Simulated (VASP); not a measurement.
Calculation: PBE GGA, VASP's PBE PAW potentials (set 64) (plane waves; VASP 6.6.1).

A VASP calculation is set up with these files.

KPOINTS:
```
Automatic mesh
0
Gamma
10 10 6
0 0 0
```

### POSCAR
```
MnSb
1.0
  4.0801247640   0.0000000000   0.0000000000
 -2.0400623820   3.5334919617   0.0000000000
  0.0000000000   0.0000000000   5.5957686828
Mn Sb
2 2
Direct
  1.0000000000   0.0000000000   0.0000000000
  1.0000000000   0.0000000000   0.5000000000
  0.6666670000   0.3333330000   0.7500000000
  0.3333330000   0.6666670000   0.2500000000
```

**INCAR**
```
# general
SYSTEM  = MnSb
PREC    = Accurate
ENCUT   = 400
LREAL   = F
LASPH   = T

# electronic loop
EDIFF   = 1E-6
NELM    = 100   # most electronic steps
ALGO    = Normal   # blocked Davidson
LMAXMIX = 4

# smearing
ISMEAR  = 0   # Gaussian
SIGMA   = 0.05

# functional
GGA     = PE   # PBE

# spin
ISPIN   = 2   # spin-polarised

# ions
ISIF    = 2   # forces and stress, cell fixed

# output
LWAVE   = F
LCHARG  = F
LORBIT  = 11   # lm-projected
```

POTCAR, in this order: Mn_pv Sb (PBE.64 set). Program: vasp_std. The INCAR's line for the spin-polarised start is left out here.

Output

**OSZICAR**
```
       N       E                     dE             d eps       ncg     rms          rms(c)
DAV:   1     0.264660462029E+03    0.26466E+03   -0.17325E+04  5904   0.137E+03
DAV:   2    -0.967360299890E+01   -0.27433E+03   -0.26983E+03  5000   0.389E+02
DAV:   3    -0.275910523811E+02   -0.17917E+02   -0.17539E+02  6718   0.994E+01
DAV:   4    -0.280535549838E+02   -0.46250E+00   -0.45956E+00  5396   0.159E+01
DAV:   5    -0.280654946191E+02   -0.11940E-01   -0.11893E-01  6100   0.287E+00    0.151E+01
DAV:   6    -0.297468788049E+02   -0.16814E+01   -0.65011E+01  6534   0.696E+01    0.205E+01
DAV:   7    -0.260318093969E+02    0.37151E+01   -0.28561E+01  6414   0.479E+01    0.586E+00
DAV:   8    -0.261499273349E+02   -0.11812E+00   -0.10200E+00  5924   0.628E+00    0.268E+00
DAV:   9    -0.261491667164E+02    0.76062E-03   -0.22256E-01  6364   0.444E+00    0.125E+00
DAV:  10    -0.261536317391E+02   -0.44650E-02   -0.24488E-02  5810   0.100E+00    0.680E-01
DAV:  11    -0.261541551127E+02   -0.52337E-03   -0.32404E-03  5290   0.391E-01    0.323E-01
DAV:  12    -0.261544034994E+02   -0.24839E-03   -0.25215E-03  6352   0.447E-01    0.126E-01
DAV:  13    -0.261544174074E+02   -0.13908E-04   -0.10884E-04  6196   0.771E-02    0.793E-02
DAV:  14    -0.261544311569E+02   -0.13750E-04   -0.48106E-05  5162   0.371E-02    0.258E-02
DAV:  15    -0.261544303475E+02    0.80944E-06   -0.11704E-05  6462   0.206E-02    0.505E-03
DAV:  16    -0.261544302015E+02    0.14603E-06   -0.40096E-07  2638   0.467E-03
   1 F= -.26154430E+02 E0= -.26151874E+02  d E =-.511237E-02  mag=     0.0000
```

OUTCAR:
```
------------------------ aborting loop because EDIFF is reached ----------------------------------------
  FORCE on cell =-STRESS in cart. coord.  units (eV):
  Direction    XX          YY          ZZ          XY          YZ          ZX
  --------------------------------------------------------------------------------------
  Total       -0.3749229     -0.3749230      0.1587316      0.0000000      0.0000000      0.0000000
  in kB       -7.4458664     -7.4458675      3.1523666      0.0000000      0.0000000      0.0000000
  external PRESSURE =      -3.9131224 kB  Pullay stress =       0.0000000 kB
  volume of cell :       80.67
      direct lattice vectors                 reciprocal lattice vectors
     4.080124764  0.000000000  0.000000000     0.245090544  0.141503081  0.000000000
    -2.040062382  3.533491962  0.000000000     0.000000000  0.283006162  0.000000000
     0.000000000  0.000000000  5.595768683     0.000000000  0.000000000  0.178706458
 POSITION                                       TOTAL-FORCE (eV/Angst)
 -----------------------------------------------------------------------------------
      0.00000      0.00000      0.00000        -0.000000      0.000000     -0.000000
      0.00000      0.00000      2.79788        -0.000000      0.000000     -0.000000
      2.04006      1.17783      4.19683        -0.000000      0.000000     -0.000000
     -0.00000      2.35566      1.39894         0.000000     -0.000000      0.000000
 -----------------------------------------------------------------------------------
    total drift:                               -0.000000      0.000000      0.000000
  FREE ENERGIE OF THE ION-ELECTRON SYSTEM (eV)
  ---------------------------------------------------
  free  energy   TOTEN  =       -26.1544302015 eV

  energy  without entropy=      -26.1493178310  energy(sigma->0) =      -26.15187402

 total charge

# of ion       s       p       d       tot
------------------------------------------
    1        0.284   6.235   5.082  11.601
    2        0.284   6.235   5.082  11.601
    3        1.129   1.286   0.053   2.469
    4        1.129   1.286   0.053   2.469
--------------------------------------------------
tot          2.827  15.043  10.270  28.140

 magnetization (x)

# of ion       s       p       d       tot
------------------------------------------
    1        0.038   0.041   3.042   3.121
    2       -0.038  -0.041  -3.042  -3.121
    3        0.000   0.000   0.000   0.000
    4        0.000   0.000   0.000   0.000
--------------------------------------------------
tot         -0.000   0.000   0.000   0.000
```
(Selected blocks of OUTCAR.)

The run starts from antiparallel moments on the two Mn sites (3.2 and -3.2 μB, zero on Sb) and keeps this antiferromagnetic order. Real MnSb is a ferromagnet, so this is a chosen order, not the ground state.

The structure comes from a computed database's MnSb entry (P6_3/mmc); how it stands against other phases isn't given here. It was relaxed first, which changed the volume by -7 %.
